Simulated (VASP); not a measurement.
These are PBE GGA, VASP's PBE PAW potentials (set 64) (plane waves; VASP) values and carry that method's errors.

VASP input:

INCAR:
```
ALGO=Fast
EDIFF=1E-5
EDIFFG=-0.03
ENCUT=450
GGA=PE
IBRION=2
ISIF=2
ISMEAR=0
LASPH=T
LCHARG=F
LMAXMIX=4
LREAL=F
LWAVE=F
NELM=100
NELMIN=4
NSW=20
PREC=Normal
SIGMA=0.05
SYSTEM=BaF2
```

**POSCAR**
```
BaF2
1
   -0.0000000000     3.1442325711     3.1442325711
    3.1442325711    -0.0000000000     3.1442325711
    3.1442325711     3.1442325711    -0.0000000000
Ba F
1 2
Direct
  0.0000000000   0.0000000000   0.0000000000
  0.2500000000   0.2500000000   0.2500000000
  0.7500000000   0.7500000000   0.7500000000
```

KPOINTS:
```
Automatic mesh
0
Gamma
8 8 8
0 0 0
```

POTCAR, in this order: Ba_sv F (PBE.64 set). Program: vasp_std.

At this cut-off the stress carries a Pulay error, which pulls relaxed volumes low.

**Question.** Predict the energy per atom (σ→0).

**Answer.** 
The energy per atom (σ→0) is -5.713 eV/atom.

### OSZICAR
```
...
RMM:  10    -0.171380134430E+02   -0.51156E-02   -0.13098E-02  1009   0.669E-01    0.284E-01
RMM:  11    -0.171382404800E+02   -0.22704E-03   -0.68654E-03  1071   0.340E-01    0.298E-02
RMM:  12    -0.171384040930E+02   -0.16361E-03   -0.15011E-03  1024   0.157E-01    0.138E-02
RMM:  13    -0.171384968227E+02   -0.92730E-04   -0.91655E-04   884   0.818E-02    0.111E-02
RMM:  14    -0.171385210161E+02   -0.24193E-04   -0.25958E-04   762   0.576E-02    0.451E-03
RMM:  15    -0.171385382213E+02   -0.17205E-04   -0.16752E-04   724   0.362E-02    0.312E-03
RMM:  16    -0.171385433873E+02   -0.51661E-05   -0.51708E-05   514   0.210E-02
   1 F= -.17138543E+02 E0= -.17138543E+02  d E =-.171385E+02
```

The compound is BaF2 in the fluorite structure. It was relaxed first.
